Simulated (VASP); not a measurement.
Method: PBE GGA with spin-orbit coupling, VASP's PBE PAW potentials (set 64) (plane waves; VASP).

VASP input:

**INCAR**
```
SYSTEM=EuO
PREC=Accurate; ENCUT=400; LREAL=.FALSE.
LASPH=.TRUE.; ISYM=0
EDIFF=1E-6; NELM=100; ALGO=Normal
LMAXMIX=6
ISMEAR=-1; SIGMA=0.02
GGA=PE; GGA_COMPAT=.FALSE.
MAGMOM=2*0.0 7.0 3*0.0
LSORBIT=.TRUE.; LNONCOLLINEAR=.TRUE.
ISIF=2
LWAVE=.FALSE.; LCHARG=.FALSE.; LORBIT=11
```

### KPOINTS
```
kpoints
0
Gamma
  8 8 8
0 0 0
```

POSCAR:
```
EuO
1
    0.0000000000     2.5700000000     2.5700000000
    2.5700000000     0.0000000000     2.5700000000
    2.5700000000     2.5700000000     0.0000000000
Eu O
1 1
Direct
  0.0000000000   0.0000000000   0.0000000000
  0.5000000000   0.5000000000   0.5000000000
```

POTCAR, in this order: Eu O (PBE.64 set). Program: vasp_ncl.

The run wrote:

OUTCAR:
```
 ion  position               nearest neighbor table
   1  0.000  0.000  0.000-   2 2.57   2 2.57   2 2.57   2 2.57   2 2.57   2 2.57
   2  0.500  0.500  0.500-   1 2.57   1 2.57   1 2.57   1 2.57   1 2.57   1 2.57
 Subroutine IBZKPT returns following result:
 Found    512 irreducible k-points:

 Following reciprocal coordinates:
            Coordinates               Weight
  0.000000  0.000000  0.000000      1.000000
  0.125000  0.000000  0.000000      1.000000
 -0.125000  0.000000  0.000000      1.000000
  0.000000  0.125000  0.000000      1.000000
  0.000000 -0.125000  0.000000      1.000000
  0.000000  0.000000  0.125000      1.000000
  0.000000  0.000000 -0.125000      1.000000
  0.125000  0.125000  0.125000      1.000000
 -0.125000 -0.125000 -0.125000      1.000000
  0.250000  0.000000  0.000000      1.000000
 -0.250000  0.000000  0.000000      1.000000
  0.000000  0.250000  0.000000      1.000000
  0.000000 -0.250000  0.000000      1.000000
  0.000000  0.000000  0.250000      1.000000
  0.000000  0.000000 -0.250000      1.000000
  0.250000  0.250000  0.250000      1.000000
 -0.250000 -0.250000 -0.250000      1.000000
...
```

OSZICAR:
```
       N       E                     dE             d eps       ncg     rms          rms(c)
DAV:   1     0.173448556769E+03    0.17345E+03   -0.69741E+03 56908   0.402E+03
DAV:   2     0.196875345993E+02   -0.15376E+03   -0.12401E+03 52054   0.442E+02
DAV:   3    -0.164368575971E+02   -0.36124E+02   -0.34585E+02 54616   0.185E+02
DAV:   4    -0.210047508341E+02   -0.45679E+01   -0.45029E+01 73278   0.571E+01
DAV:   5    -0.215459075809E+02   -0.54116E+00   -0.53646E+00 75778   0.208E+01    0.431E+01
DAV:   6    -0.235038078713E+02   -0.19579E+01   -0.14594E+01 60122   0.647E+01    0.436E+01
DAV:   7    -0.225186265195E+02    0.98518E+00   -0.41166E+00 66246   0.550E+01    0.259E+01
DAV:   8    -0.226106774138E+02   -0.92051E-01   -0.82441E-01 67062   0.124E+01    0.160E+01
DAV:   9    -0.225903175996E+02    0.20360E-01   -0.68411E-01 57746   0.165E+01    0.117E+01
DAV:  10    -0.225813282995E+02    0.89893E-02   -0.34468E-01 53306   0.116E+01    0.564E+00
DAV:  11    -0.225805744568E+02    0.75384E-03   -0.56472E-02 75658   0.431E+00    0.323E+00
DAV:  12    -0.225807720686E+02   -0.19761E-03   -0.12016E-02 72424   0.148E+00    0.258E+00
DAV:  13    -0.225809705069E+02   -0.19844E-03   -0.19693E-03 73722   0.344E-01    0.158E+00
DAV:  14    -0.225809784890E+02   -0.79821E-05   -0.46199E-04 64656   0.244E-01    0.774E-01
DAV:  15    -0.225809816681E+02   -0.31791E-05   -0.39477E-04 65504   0.261E-01    0.172E-01
DAV:  16    -0.225809805549E+02    0.11132E-05   -0.23480E-04 57806   0.117E-01    0.646E-02
DAV:  17    -0.225809781973E+02    0.23576E-05   -0.24332E-04 53522   0.141E-01    0.425E-02
DAV:  18    -0.225809720058E+02    0.61915E-05   -0.17021E-04 50910   0.106E-01    0.245E-02
DAV:  19    -0.225809711190E+02    0.88681E-06   -0.85946E-05 50608   0.736E-02    0.148E-02
DAV:  20    -0.225809710745E+02    0.44498E-07   -0.66598E-05 46956   0.608E-02    0.987E-03
DAV:  21    -0.225809687608E+02    0.23137E-05   -0.32175E-05 51666   0.450E-02    0.692E-03
DAV:  22    -0.225809690069E+02   -0.24609E-06   -0.11307E-05 49792   0.286E-02    0.440E-03
DAV:  23    -0.225809692290E+02   -0.22203E-06   -0.18109E-05 45688   0.319E-02    0.294E-03
DAV:  24    -0.225809689040E+02    0.32492E-06   -0.14992E-05 45822   0.285E-02    0.249E-03
DAV:  25    -0.225809685637E+02    0.34030E-06   -0.47082E-06 45754   0.188E-02
   1 F= -.22580969E+02 E0= -.22580320E+02  d E =-.129699E-02  mag=     0.0236     0.0003     6.9274
```

File OUTCAR:
```
------------------------ aborting loop because EDIFF is reached ----------------------------------------
  FORCE on cell =-STRESS in cart. coord.  units (eV):
  Direction    XX          YY          ZZ          XY          YZ          ZX
  --------------------------------------------------------------------------------------
  Total       -1.7150764     -1.7150782     -1.6621882      0.0000095      0.0000084     -0.0000317
  in kB      -80.9402796    -80.9403626    -78.4443043      0.0004485      0.0003957     -0.0014946
  external PRESSURE =     -80.1083155 kB  Pullay stress =       0.0000000 kB
  volume of cell :       33.95
      direct lattice vectors                 reciprocal lattice vectors
     0.000000000  2.570000000  2.570000000    -0.194552529  0.194552529  0.194552529
     2.570000000  0.000000000  2.570000000     0.194552529 -0.194552529  0.194552529
     2.570000000  2.570000000  0.000000000     0.194552529  0.194552529 -0.194552529
  FREE ENERGIE OF THE ION-ELECTRON SYSTEM (eV)
  ---------------------------------------------------
  free  energy   TOTEN  =       -22.5809685637 eV

  energy  without entropy=      -22.5796715723  energy(sigma->0) =      -22.58032007

 total charge

# of ion       s       p       d       f       tot
--------------------------------------------------
    1        2.030   5.791   0.399   6.613  14.833
    2        1.581   3.406   0.000   0.000   4.986
--------------------------------------------------
tot          3.611   9.197   0.399   6.613  19.819

 magnetization (x)

# of ion       s       p       d       f       tot
--------------------------------------------------
    1       -0.000  -0.000   0.000   0.022   0.022
    2       -0.000  -0.000   0.000   0.000  -0.000
--------------------------------------------------
tot         -0.000  -0.001   0.000   0.022   0.022

 magnetization (y)

# of ion       s       p       d       f       tot
--------------------------------------------------
    1       -0.000  -0.000   0.000   0.000   0.000
    2        0.000  -0.000   0.000   0.000  -0.000
--------------------------------------------------
tot          0.000  -0.000   0.000   0.000   0.000

 magnetization (z)

# of ion       s       p       d       f       tot
--------------------------------------------------
    1       -0.012  -0.100   0.145   6.523   6.556
    2       -0.004  -0.091   0.000   0.000  -0.095
--------------------------------------------------
tot         -0.016  -0.191   0.145   6.523   6.461

 Ion:    1  E_soc:     -1.1331118

 Ion:    2  E_soc:     -0.0005243
```
(Selected blocks of OUTCAR.)

OUTCAR:
```
 val. band max:        4.7831638908   @ k =   0.1250   0.1250  -0.1250

 cond. band min:       4.7945702850   @ k =  -0.1250   0.0000  -0.1250


 Fermi energy:         4.7875322621

 k-point     1 :       0.0000    0.0000    0.0000
  band No.  band energies     occupation
      1     -36.8319      1.00000
      2     -33.8081      1.00000
      3     -17.2612      1.00000
      4     -16.5469      1.00000
      5     -14.1172      1.00000
      6     -14.0596      1.00000
      7     -14.0366      1.00000
      8     -12.9391      1.00000
      9     -12.2981      1.00000
     10     -11.8552      1.00000
     11       0.7850      1.00000
     12       0.7985      1.00000
     13       0.8506      1.00000
     14       0.8956      1.00000
     15       0.9216      1.00000
     16       0.9389      1.00000
     17       3.9612      1.00000
     18       4.2679      1.00000
     19       4.2993      1.00000
     20       4.4336      1.00000
     21       4.5065      1.00000
     22       4.7223      0.96310
     23       4.7633      0.77033
     24       4.9151      0.00169
     25       5.3708      0.00000
     26       6.2707      0.00000
     27       6.3020      0.00000
     28       6.3675      0.00000
     29       7.3723      0.00000
     30       7.4205      0.00000
     31       7.4746      0.00000
     32       8.3325      0.00000
     33       8.5592      0.00000
     34       8.5757      0.00000
     35       9.0258      0.00000
     36       9.2794      0.00000
     37       9.3369      0.00000
     38       9.4407      0.00000

 k-point     2 :       0.1250    0.0000    0.0000
  band No.  band energies     occupation
      1     -36.8184      1.00000
      2     -33.7908      1.00000
      3     -17.3422      1.00000
      4     -16.6414      1.00000
      5     -14.4960      1.00000
      6     -14.3328      1.00000
      7     -13.6125      1.00000
      8     -12.8122      1.00000
      9     -12.2350      1.00000
     10     -11.7905      1.00000
...
```

At this cut-off the stress carries a Pulay error, which pulls relaxed volumes low.

The structure is a typed EuO crystal (Fm-3m). The cell was not relaxed at this level. The run is one of a series of settings (GGA_COMPAT = .FALSE., ISPIN removed, ISYM = 0, LNONCOLLINEAR = .TRUE., LSORBIT = .TRUE., MAGMOM = 0.0 0.0 7.0 0.0 0.0 0.0, program vasp_ncl against the base run), some of them coarse on purpose.
